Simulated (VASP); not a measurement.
Calculation: PBEsol GGA, VASP's PBE PAW potentials (set 64) (plane waves; VASP).

Gaps are without spin-orbit coupling. The Ta2O5 cell is a hypothetical, very open structure, not the oxide's ordinary phase.

Task: Order these relaxed crystals by band gap, smallest first: Ta2O5, I4/mmm (139); SnSe2, P-3m1 (164); CaGaGeH, P3m1 (156); SnO2, P4_2/mnm (136).

Result: CaGaGeH, P3m1 (156) (0.25 eV), SnSe2, P-3m1 (164) (0.59 eV), SnO2, P4_2/mnm (136) (0.88 eV), Ta2O5, I4/mmm (139) (1.59 eV)
